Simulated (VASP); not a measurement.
OSZICAR of a VASP run on Ga32As31P:

### OSZICAR
```
       N       E                     dE             d eps       ncg     rms          rms(c)
DAV:   1     0.157538594983E+04    0.15754E+04   -0.93851E+04   648   0.113E+03
DAV:   2    -0.555718199238E+02   -0.16310E+04   -0.15536E+04   824   0.203E+02
DAV:   3    -0.251873807189E+03   -0.19630E+03   -0.19110E+03   776   0.723E+01
DAV:   4    -0.258472430073E+03   -0.65986E+01   -0.65281E+01   752   0.138E+01
DAV:   5    -0.258640800980E+03   -0.16837E+00   -0.16764E+00   800   0.213E+00    0.214E+01
RMM:   6    -0.252557811751E+03    0.60830E+01   -0.89140E+00   648   0.412E+00    0.126E+01
RMM:   7    -0.251797587309E+03    0.76022E+00   -0.12608E+01   648   0.479E+00    0.305E+00
RMM:   8    -0.251621850552E+03    0.17574E+00   -0.12011E+00   648   0.217E+00    0.144E+00
RMM:   9    -0.251653680352E+03   -0.31830E-01   -0.20952E-01   654   0.784E-01    0.569E-01
RMM:  10    -0.251642085956E+03    0.11594E-01   -0.76316E-02   650   0.422E-01    0.222E-01
RMM:  11    -0.251645389459E+03   -0.33035E-02   -0.15961E-02   656   0.216E-01    0.147E-01
RMM:  12    -0.251644532340E+03    0.85712E-03   -0.33259E-03   653   0.968E-02    0.341E-02
RMM:  13    -0.251644660290E+03   -0.12795E-03   -0.12603E-03   660   0.515E-02    0.400E-02
RMM:  14    -0.251644660659E+03   -0.36883E-06   -0.13806E-04   672   0.227E-02    0.249E-02
RMM:  15    -0.251644647468E+03    0.13192E-04   -0.48617E-05   521   0.113E-02    0.125E-02
RMM:  16    -0.251644645861E+03    0.16071E-05   -0.19413E-05   406   0.666E-03
   1 F= -.25164465E+03 E0= -.25162246E+03  d E =-.251645E+03  mag=     1.0000
       N       E                     dE             d eps       ncg     rms          rms(c)
DAV:   1    -0.251677420704E+03   -0.32773E-01   -0.90797E-01   728   0.167E+00    0.417E-01
RMM:   2    -0.251683026114E+03   -0.56054E-02   -0.66035E-02   648   0.470E-01    0.124E-01
RMM:   3    -0.251683847225E+03   -0.82111E-03   -0.95196E-03   664   0.192E-01    0.684E-02
RMM:   4    -0.251683877427E+03   -0.30201E-04   -0.15031E-03   677   0.795E-02    0.365E-02
RMM:   5    -0.251683894462E+03   -0.17036E-04   -0.33474E-04   669   0.368E-02    0.151E-02
RMM:   6    -0.251683901892E+03   -0.74298E-05   -0.80178E-05   549   0.166E-02
   2 F= -.25168390E+03 E0= -.25166154E+03  d E =-.392560E-01  mag=     1.0000
       N       E                     dE             d eps       ncg     rms          rms(c)
DAV:   1    -0.251688945450E+03   -0.50510E-02   -0.35037E-01   684   0.104E+00    0.259E-01
RMM:   2    -0.251691124934E+03   -0.21795E-02   -0.25567E-02   648   0.293E-01    0.780E-02
RMM:   3    -0.251691439287E+03   -0.31435E-03   -0.36792E-03   664   0.120E-01    0.426E-02
RMM:   4    -0.251691452280E+03   -0.12993E-04   -0.58683E-04   675   0.496E-02    0.230E-02
RMM:   5    -0.251691459421E+03   -0.71412E-05   -0.13141E-04   627   0.230E-02    0.102E-02
RMM:   6    -0.251691462109E+03   -0.26880E-05   -0.29169E-05   439   0.104E-02
   3 F= -.25169146E+03 E0= -.25166905E+03  d E =-.468162E-01  mag=     1.0000
       N       E                     dE             d eps       ncg     rms          rms(c)
DAV:   1    -0.251691503837E+03   -0.44416E-04   -0.41423E-03   752   0.112E-01    0.288E-02
RMM:   2    -0.251691530632E+03   -0.26796E-04   -0.31389E-04   640   0.325E-02    0.879E-03
RMM:   3    -0.251691534543E+03   -0.39105E-05   -0.46142E-05   500   0.135E-02    0.494E-03
RMM:   4    -0.251691534823E+03   -0.27972E-06   -0.74004E-06   368   0.555E-03
   4 F= -.25169153E+03 E0= -.25166912E+03  d E =-.468890E-01  mag=     1.0000
       N       E                     dE             d eps       ncg     rms          rms(c)
DAV:   1    -0.251697601355E+03   -0.60668E-02   -0.15523E-01   684   0.734E-01    0.173E-01
RMM:   2    -0.251698437432E+03   -0.83608E-03   -0.11259E-02   648   0.196E-01    0.545E-02
RMM:   3    -0.251698611306E+03   -0.17387E-03   -0.19687E-03   689   0.826E-02    0.359E-02
RMM:   4    -0.251698604064E+03    0.72419E-05   -0.23183E-04   653   0.318E-02    0.167E-02
RMM:   5    -0.251698608835E+03   -0.47719E-05   -0.74166E-05   591   0.164E-02
   5 F= -.25169861E+03 E0= -.25167619E+03  d E =-.707401E-02  mag=     1.0000
       N       E                     dE             d eps       ncg     rms          rms(c)
DAV:   1    -0.251699717794E+03   -0.11137E-02   -0.15561E-01   708   0.734E-01    0.176E-01
RMM:   2    -0.251700580706E+03   -0.86291E-03   -0.11575E-02   649   0.198E-01    0.564E-02
RMM:   3    -0.251700765596E+03   -0.18489E-03   -0.20437E-03   693   0.839E-02    0.371E-02
RMM:   4    -0.251700758795E+03    0.68012E-05   -0.24066E-04   656   0.323E-02    0.172E-02
RMM:   5    -0.251700764146E+03   -0.53516E-05   -0.76822E-05   590   0.167E-02
   6 F= -.25170076E+03 E0= -.25167835E+03  d E =-.922932E-02  mag=     1.0000
       N       E                     dE             d eps       ncg     rms          rms(c)
DAV:   1    -0.251702065634E+03   -0.13068E-02   -0.62019E-02   704   0.464E-01    0.962E-02
RMM:   2    -0.251702420282E+03   -0.35465E-03   -0.43848E-03   649   0.122E-01    0.306E-02
RMM:   3    -0.251702489501E+03   -0.69219E-04   -0.74111E-04   691   0.510E-02    0.197E-02
RMM:   4    -0.251702488770E+03    0.73087E-06   -0.88790E-05   607   0.196E-02
   7 F= -.25170249E+03 E0= -.25168008E+03  d E =-.172462E-02  mag=     1.0000
       N       E                     dE             d eps       ncg     rms          rms(c)
DAV:   1    -0.251702609848E+03   -0.12035E-03   -0.23196E-02   712   0.284E-01    0.586E-02
RMM:   2    -0.251702743013E+03   -0.13316E-03   -0.16441E-03   649   0.751E-02    0.194E-02
RMM:   3    -0.251702771883E+03   -0.28870E-04   -0.29442E-04   695   0.319E-02    0.130E-02
RMM:   4    -0.251702772286E+03   -0.40232E-06   -0.34770E-05   450   0.122E-02
   8 F= -.25170277E+03 E0= -.25168037E+03  d E =-.200814E-02  mag=     1.0000
```

### Question
Which electronic solver shows in the log?

### Answer
It is blocked Davidson (ALGO = Normal, or the opening steps of other solvers) and then RMM-DIIS (ALGO = Fast or VeryFast). The INCAR had ALGO = Fast.

### Question
How was spin treated?

### Answer
Collinear spin (ISPIN = 2): the summary line carries one mag value, 1.00 μB in the cell.

### Question
Can the final energy be trusted as converged?

### Answer
The run converged. It stopped with EDIFF = 1E-5, NELM = 100, NSW = 60 and EDIFFG = -0.03 after 8 ionic steps (PBE GGA, plane waves, VASP's PBE PAW potentials (set 64)). The cell is charged, with a uniform compensating background. The supercell is sampled at Γ alone, which is coarse: total energies, pressure and levels can be off, energies of defects by several tenths of an eV.

The cell is a supercell with a defect, built from GaAs (zinc blende): P_As, charge -3. Phosphorus has as many valence electrons as arsenic, so the three extra electrons fill conduction states spread over the host, not a level bound to the defect, and the energy isn't that of a localised charge state. The total moment is imposed (NUPDOWN), so this need not be the lowest spin state.
